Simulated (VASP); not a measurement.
Calculation: PBE GGA, VASP's PBE PAW potentials (set 64) (plane waves; VASP).

A VASP calculation is set up with these files.

**POSCAR**
```
TlCl
1
    3.7632000000     0.0000000000     0.0000000000
    0.0000000000     3.7632000000     0.0000000000
    0.0000000000     0.0000000000     3.7632000000
Tl Cl
1 1
Direct
  0.0000000000   0.0000000000   0.0000000000
  0.5000000000   0.5000000000   0.5000000000
```

**KPOINTS**
```
Automatic mesh
0
Gamma
7 7 7
0 0 0
```

**INCAR**
```
# general
SYSTEM  = TlCl
PREC    = Accurate
ENCUT   = 300   # plane-wave cut-off (eV)
LREAL   = .False.   # projection in real space or not
LASPH   = .True.   # aspherical one-centre terms

# electronic loop
EDIFF   = 1E-6   # SCF stop (eV)
NELM    = 100   # most electronic steps
ALGO    = Normal   # blocked Davidson
LMAXMIX = 4   # l cut-off of mixed one-centre charges

# smearing
ISMEAR  = -1   # Fermi-Dirac
SIGMA   = 0.02   # width (eV)

# functional
GGA     = PE

# ions
ISIF    = 2

# output
LWAVE   = .False.
LCHARG  = .False.
```

POTCAR, in this order: Tl_d Cl (PBE.64 set). Program: vasp_std.

Output of the run:

**OSZICAR**
```
       N       E                     dE             d eps       ncg     rms          rms(c)
DAV:   1     0.684235552537E+02    0.68424E+02   -0.79080E+03   632   0.811E+02
DAV:   2    -0.391879242717E+01   -0.72342E+02   -0.70677E+02   704   0.198E+02
DAV:   3    -0.631459796591E+01   -0.23958E+01   -0.23922E+01   614   0.341E+01
DAV:   4    -0.632953718695E+01   -0.14939E-01   -0.14939E-01   704   0.323E+00
DAV:   5    -0.632970867634E+01   -0.17149E-03   -0.17149E-03   650   0.323E-01    0.366E+00
DAV:   6    -0.598842583958E+01    0.34128E+00   -0.68472E-01   650   0.500E+00    0.238E+00
DAV:   7    -0.596582711204E+01    0.22599E-01   -0.13808E-01   602   0.201E+00    0.137E+00
DAV:   8    -0.596563160899E+01    0.19550E-03   -0.18824E-02   632   0.111E+00    0.194E-01
DAV:   9    -0.596530217857E+01    0.32943E-03   -0.15501E-03   644   0.250E-01    0.854E-02
DAV:  10    -0.596545808425E+01   -0.15591E-03   -0.43992E-04   596   0.127E-01    0.251E-02
DAV:  11    -0.596545286981E+01    0.52144E-05   -0.31685E-05   662   0.454E-02    0.763E-03
DAV:  12    -0.596545348328E+01   -0.61347E-06   -0.28653E-06   582   0.139E-02
   1 F= -.59654535E+01 E0= -.59654535E+01  d E =-.409033E-10
```

File OUTCAR:
```
------------------------ aborting loop because EDIFF is reached ----------------------------------------
  FORCE on cell =-STRESS in cart. coord.  units (eV):
  Direction    XX          YY          ZZ          XY          YZ          ZX
  --------------------------------------------------------------------------------------
  Total        0.8616794      0.8616794      0.8616794      0.0000000      0.0000000     -0.0000000
  in kB       25.9050474     25.9050474     25.9050474      0.0000000      0.0000000     -0.0000000
  external PRESSURE =      25.9050474 kB  Pullay stress =       0.0000000 kB
  volume of cell :       53.29
      direct lattice vectors                 reciprocal lattice vectors
     3.763200000  0.000000000  0.000000000     0.265731293  0.000000000  0.000000000
     0.000000000  3.763200000  0.000000000     0.000000000  0.265731293  0.000000000
     0.000000000  0.000000000  3.763200000     0.000000000  0.000000000  0.265731293
  FREE ENERGIE OF THE ION-ELECTRON SYSTEM (eV)
  ---------------------------------------------------
  free  energy   TOTEN  =        -5.9654534833 eV

  energy  without entropy=       -5.9654534832  energy(sigma->0) =       -5.96545348
```
(Selected blocks of OUTCAR.)

At this cut-off the stress carries a Pulay error, which pulls relaxed volumes low.

The structure is a typed TlCl crystal (Pm-3m). The cell was not relaxed at this level, and its volume differs by -5.9 % from the start's.
